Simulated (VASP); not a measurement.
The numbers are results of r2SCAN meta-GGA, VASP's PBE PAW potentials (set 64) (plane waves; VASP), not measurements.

VASP input:

### KPOINTS
```
Automatic mesh
0
Gamma
6 6 4
0 0 0
```

### POSCAR
```
ZrS2
1.0
  1.8202553323  -3.1527747401   0.0000000000
  1.8202553323   3.1527747401   0.0000000000
  0.0000000000   0.0000000000   5.7991755291
Zr S
1 2
Cart
  0.0000000000   0.0000000000   5.7991755291
  1.8202553323   1.0509270152   1.4455029233
  1.8202553323  -1.0509270152   4.3536726058
```

**INCAR**
```
ALGO = Normal
EDIFF = 1E-6
EDIFFG = -0.02
ENCUT = 520
IBRION = 2
ISIF = 3
ISMEAR = 0
LASPH = T
LCHARG = F
LMAXMIX = 4
LMIXTAU = T
LREAL = F
LWAVE = F
METAGGA = R2SCAN
NELM = 100
NSW = 60
PREC = Accurate
SIGMA = 0.05
SYSTEM = ZrS2
```

POTCAR, in this order: Zr_sv S (PBE.64 set). Program: vasp_std.

Output of the run:

**OUTCAR**
```
 ion  position               nearest neighbor table
   1  0.000  0.000  0.000-   2 2.55   3 2.55   3 2.55   2 2.55   3 2.55   2 2.55
   2  0.333  0.667  0.249-   1 2.55   1 2.55   1 2.55
   3  0.667  0.333  0.751-   1 2.55   1 2.55   1 2.55
  LATTYP: Found a hexagonal cell.
 ALAT       =     3.6405106835
 C/A-ratio  =     1.5929566023
 Subroutine PRICEL returns:
 Original cell was already a primitive cell.
 Subroutine GETGRP returns: Found 12 space group operations
The static configuration has the point symmetry D_3d.
The dynamic configuration has the point symmetry D_3d.
 Subroutine INISYM returns: Found 12 space group operations
 Subroutine IBZKPT returns following result:
 Found     24 irreducible k-points:

 Following reciprocal coordinates:
            Coordinates               Weight
  0.000000  0.000000  0.000000      1.000000
  0.166667  0.000000  0.000000      6.000000
  0.333333 -0.000000  0.000000      6.000000
  0.500000 -0.000000  0.000000      3.000000
  0.166667  0.166667  0.000000      6.000000
  0.333333  0.166667  0.000000     12.000000
  0.333333  0.333333  0.000000      2.000000
  0.000000  0.000000  0.250000      2.000000
  0.166667  0.000000  0.250000      6.000000
  0.000000  0.166667  0.250000      6.000000
  0.333333 -0.000000  0.250000      6.000000
 -0.000000  0.333333  0.250000      6.000000
  0.500000 -0.000000  0.250000      6.000000
  0.166667  0.166667  0.250000     12.000000
  0.333333  0.166667  0.250000     12.000000
 -0.166667  0.500000  0.250000     12.000000
  0.333333  0.333333  0.250000      4.000000
  0.000000  0.000000  0.500000      1.000000
  0.166667  0.000000  0.500000      6.000000
  0.333333 -0.000000  0.500000      6.000000
  0.500000 -0.000000  0.500000      3.000000
  0.166667  0.166667  0.500000      6.000000
...
```

### OSZICAR
```
...
DAV:   4    -0.441456652045E+02    0.34079E-04   -0.32983E-05  1192   0.470E-02    0.179E-02
DAV:   5    -0.441456972100E+02   -0.32005E-04   -0.12036E-05  1128   0.287E-02    0.125E-02
DAV:   6    -0.441456576019E+02    0.39608E-04   -0.57675E-06   776   0.265E-02    0.360E-03
DAV:   7    -0.441456875813E+02   -0.29979E-04   -0.41244E-06   816   0.204E-02    0.105E-03
DAV:   8    -0.441456801024E+02    0.74789E-05   -0.38760E-07   384   0.733E-03    0.561E-04
DAV:   9    -0.441456814348E+02   -0.13324E-05   -0.69498E-08   384   0.251E-03    0.268E-04
DAV:  10    -0.441456814212E+02    0.13522E-07   -0.24240E-08   384   0.138E-03
   6 F= -.44145681E+02 E0= -.44145681E+02  d E =-.701918E-02
       N       E                     dE             d eps       ncg     rms          rms(c)
DAV:   1    -0.441562512872E+02   -0.10570E-01   -0.71491E-01   768   0.633E+00    0.719E-01
DAV:   2    -0.441496018093E+02    0.66495E-02   -0.40800E-02   888   0.163E+00    0.358E-01
DAV:   3    -0.441489418647E+02    0.65994E-03   -0.42018E-03   976   0.505E-01    0.227E-01
DAV:   4    -0.441485036430E+02    0.43822E-03   -0.17615E-03  1088   0.331E-01    0.787E-02
DAV:   5    -0.441485838886E+02   -0.80246E-04   -0.10990E-03   816   0.327E-01    0.555E-02
DAV:   6    -0.441486854400E+02   -0.10155E-03   -0.69551E-04   768   0.274E-01    0.213E-02
DAV:   7    -0.441488413003E+02   -0.15586E-03   -0.20659E-04   768   0.144E-01    0.677E-03
DAV:   8    -0.441488561547E+02   -0.14854E-04   -0.10838E-05   912   0.312E-02    0.388E-03
DAV:   9    -0.441488402779E+02    0.15877E-04   -0.39631E-06   768   0.222E-02    0.265E-03
DAV:  10    -0.441488504193E+02   -0.10141E-04   -0.17631E-06   592   0.157E-02    0.995E-04
DAV:  11    -0.441488454450E+02    0.49743E-05   -0.21911E-07   384   0.516E-03    0.319E-04
DAV:  12    -0.441488475315E+02   -0.20864E-05   -0.53575E-08   384   0.234E-03    0.165E-04
DAV:  13    -0.441488466878E+02    0.84367E-06   -0.17693E-08   384   0.952E-04
   7 F= -.44148847E+02 E0= -.44148847E+02  d E =-.316527E-02
       N       E                     dE             d eps       ncg     rms          rms(c)
DAV:   1    -0.442171889456E+02   -0.68341E-01   -0.63457E+00   768   0.188E+01    0.225E+00
DAV:   2    -0.441604558559E+02    0.56733E-01   -0.37610E-01   888   0.490E+00    0.111E+00
DAV:   3    -0.441552107837E+02    0.52451E-02   -0.33970E-02   968   0.145E+00    0.721E-01
DAV:   4    -0.441504923963E+02    0.47184E-02   -0.16212E-02  1104   0.989E-01    0.215E-01
DAV:   5    -0.441511118711E+02   -0.61947E-03   -0.94022E-03   816   0.973E-01    0.152E-01
DAV:   6    -0.441521566133E+02   -0.10447E-02   -0.62397E-03   768   0.826E-01    0.590E-02
DAV:   7    -0.441536963104E+02   -0.15397E-02   -0.16851E-03   768   0.407E-01    0.209E-02
DAV:   8    -0.441537242096E+02   -0.27899E-04   -0.92442E-05   920   0.895E-02    0.108E-02
DAV:   9    -0.441536802330E+02    0.43977E-04   -0.40082E-05   864   0.706E-02    0.828E-03
DAV:  10    -0.441537240638E+02   -0.43831E-04   -0.20738E-05   800   0.521E-02    0.357E-03
DAV:  11    -0.441537106095E+02    0.13454E-04   -0.15345E-06   664   0.151E-02    0.111E-03
DAV:  12    -0.441537151740E+02   -0.45645E-05   -0.46393E-07   392   0.705E-03    0.398E-04
DAV:  13    -0.441537125731E+02    0.26008E-05   -0.16785E-07   384   0.348E-03    0.320E-04
DAV:  14    -0.441537127630E+02   -0.18983E-06   -0.36322E-08   384   0.149E-03
   8 F= -.44153713E+02 E0= -.44153713E+02  d E =-.803134E-02
       N       E                     dE             d eps       ncg     rms          rms(c)
DAV:   1    -0.441600523766E+02   -0.63398E-02   -0.57674E-01   768   0.565E+00    0.647E-01
DAV:   2    -0.441546069160E+02    0.54455E-02   -0.32799E-02   888   0.145E+00    0.317E-01
DAV:   3    -0.441541279951E+02    0.47892E-03   -0.34788E-03   952   0.460E-01    0.206E-01
DAV:   4    -0.441537372530E+02    0.39074E-03   -0.14845E-03  1096   0.303E-01    0.709E-02
DAV:   5    -0.441538145730E+02   -0.77320E-04   -0.94311E-04   808   0.303E-01    0.497E-02
DAV:   6    -0.441538877972E+02   -0.73224E-04   -0.60155E-04   768   0.255E-01    0.192E-02
DAV:   7    -0.441540317947E+02   -0.14400E-03   -0.17920E-04   768   0.135E-01    0.593E-03
DAV:   8    -0.441540448732E+02   -0.13079E-04   -0.84624E-06   920   0.277E-02    0.328E-03
DAV:   9    -0.441540307499E+02    0.14123E-04   -0.31828E-06   752   0.204E-02    0.241E-03
DAV:  10    -0.441540395270E+02   -0.87771E-05   -0.15443E-06   576   0.143E-02    0.957E-04
DAV:  11    -0.441540356484E+02    0.38786E-05   -0.17288E-07   384   0.438E-03    0.261E-04
DAV:  12    -0.441540369137E+02   -0.12653E-05   -0.43180E-08   384   0.197E-03    0.132E-04
DAV:  13    -0.441540362288E+02    0.68493E-06   -0.15708E-08   384   0.934E-04
   9 F= -.44154036E+02 E0= -.44154036E+02  d E =-.835481E-02
       N       E                     dE             d eps       ncg     rms          rms(c)
DAV:   1    -0.442102474482E+02   -0.56211E-01   -0.27033E+00   824   0.150E+01    0.224E+00
DAV:   2    -0.441621528337E+02    0.48095E-01   -0.19719E-01   872   0.423E+00    0.970E-01
DAV:   3    -0.441489860879E+02    0.13167E-01   -0.52540E-02   976   0.180E+00    0.314E-01
DAV:   4    -0.441490873106E+02   -0.10122E-03   -0.77798E-03  1088   0.813E-01    0.211E-01
DAV:   5    -0.441467741566E+02    0.23132E-02   -0.11185E-02   840   0.901E-01    0.121E-01
DAV:   6    -0.441506149981E+02   -0.38408E-02   -0.25015E-03   784   0.504E-01    0.794E-02
DAV:   7    -0.441509274650E+02   -0.31247E-03   -0.53923E-04  1216   0.188E-01    0.244E-02
DAV:   8    -0.441508383922E+02    0.89073E-04   -0.14348E-04   920   0.129E-01    0.178E-02
DAV:   9    -0.441509557599E+02   -0.11737E-03   -0.89052E-05   840   0.112E-01    0.671E-03
DAV:  10    -0.441509577488E+02   -0.19889E-05   -0.68548E-06   840   0.303E-02    0.310E-03
DAV:  11    -0.441509566229E+02    0.11259E-05   -0.21041E-06   624   0.139E-02    0.271E-03
DAV:  12    -0.441509576261E+02   -0.10032E-05   -0.38715E-07   384   0.708E-03    0.133E-03
DAV:  13    -0.441509569889E+02    0.63721E-06   -0.16583E-07   384   0.515E-03
  10 F= -.44150957E+02 E0= -.44150957E+02  d E =0.307924E-02
       N       E                     dE             d eps       ncg     rms          rms(c)
DAV:   1    -0.441862654788E+02   -0.35308E-01   -0.13806E+00   824   0.107E+01    0.165E+00
DAV:   2    -0.441601243111E+02    0.26141E-01   -0.92591E-02   864   0.295E+00    0.677E-01
DAV:   3    -0.441534403425E+02    0.66840E-02   -0.30155E-02   976   0.135E+00    0.255E-01
DAV:   4    -0.441534046912E+02    0.35651E-04   -0.43902E-03  1024   0.627E-01    0.149E-01
DAV:   5    -0.441527735990E+02    0.63109E-03   -0.58611E-03   880   0.673E-01    0.117E-01
DAV:   6    -0.441545417351E+02   -0.17681E-02   -0.19834E-03   768   0.449E-01    0.617E-02
DAV:   7    -0.441545459632E+02   -0.42281E-05   -0.42224E-04  1200   0.170E-01    0.250E-02
DAV:   8    -0.441546095902E+02   -0.63627E-04   -0.49508E-05   936   0.732E-02    0.141E-02
DAV:   9    -0.441546171093E+02   -0.75190E-05   -0.25096E-05   824   0.602E-02    0.691E-03
DAV:  10    -0.441546295329E+02   -0.12424E-04   -0.26976E-06   736   0.220E-02    0.403E-03
DAV:  11    -0.441546307292E+02   -0.11963E-05   -0.74739E-07   384   0.716E-03    0.201E-03
DAV:  12    -0.441546318987E+02   -0.11695E-05   -0.27794E-07   384   0.629E-03    0.493E-04
DAV:  13    -0.441546319686E+02   -0.69921E-07   -0.75915E-08   384   0.280E-03
  11 F= -.44154632E+02 E0= -.44154632E+02  d E =-.595740E-03
       N       E                     dE             d eps       ncg     rms          rms(c)
DAV:   1    -0.441546336807E+02   -0.17820E-05   -0.89919E-05   816   0.865E-02    0.132E-02
DAV:   2    -0.441546318075E+02    0.18732E-05   -0.62404E-06   872   0.242E-02    0.555E-03
DAV:   3    -0.441546307679E+02    0.10397E-05   -0.17102E-06   600   0.108E-02    0.212E-03
DAV:   4    -0.441546315525E+02   -0.78461E-06   -0.35254E-07   384   0.572E-03
  12 F= -.44154632E+02 E0= -.44154632E+02  d E =-.595324E-03
```

File OUTCAR:
```
------------------------ aborting loop because EDIFF is reached ----------------------------------------
  FORCE on cell =-STRESS in cart. coord.  units (eV):
  Direction    XX          YY          ZZ          XY          YZ          ZX
  --------------------------------------------------------------------------------------
  Total        0.0103545      0.0103545     -0.0283511      0.0000000      0.0000000      0.0000000
  in kB        0.2319339      0.2319339     -0.6350453      0.0000000      0.0000000      0.0000000
  external PRESSURE =      -0.0570592 kB  Pullay stress =       0.0000000 kB
  volume of cell :       71.53
      direct lattice vectors                 reciprocal lattice vectors
     1.845116182 -3.195834995 -0.000000000     0.270985646 -0.156453634 -0.000000000
     1.845116182  3.195834995  0.000000000     0.270985646  0.156453634 -0.000000000
     0.000000000 -0.000000000  6.065106995     0.000000000 -0.000000000  0.164877553
 POSITION                                       TOTAL-FORCE (eV/Angst)
 -----------------------------------------------------------------------------------
      0.00000     -0.00000     -0.00000        -0.000000      0.000000      0.000000
      1.84512      1.06528      1.43791        -0.000000     -0.000000     -0.019600
      1.84512     -1.06528      4.62719         0.000000      0.000000      0.019600
 -----------------------------------------------------------------------------------
    total drift:                                0.000000     -0.000000      0.000000
  FREE ENERGIE OF THE ION-ELECTRON SYSTEM (eV)
  ---------------------------------------------------
  free  energy   TOTEN  =       -44.1546315525 eV

  energy  without entropy=      -44.1546315525  energy(sigma->0) =      -44.15463155

 reached required accuracy - stopping structural energy minimisation
```
(Selected blocks of OUTCAR.)

### CONTCAR
```
ZrS2
   1.00000000000000
     1.8451161818240271   -3.1958349954751260   -0.0000000000000000
     1.8451161818240271    3.1958349954751260    0.0000000000000000
     0.0000000000000000   -0.0000000000000000    6.0651069952222585
  Zr              S
     1     2
Direct
     0.0000000000000000    0.0000000000000000    0.0000000000000000
     0.3333330000000032    0.6666669999999968    0.2370798998700059
     0.6666669999999968    0.3333330000000032    0.7629201001299942
```

Energy and stress use the plane-wave basis of the starting cell.

The compound is ZrS2 in the 1T layered structure. This run relaxes it. Symmetry was kept, so distortions that lower it aren't found. The start is the result of an earlier pass.
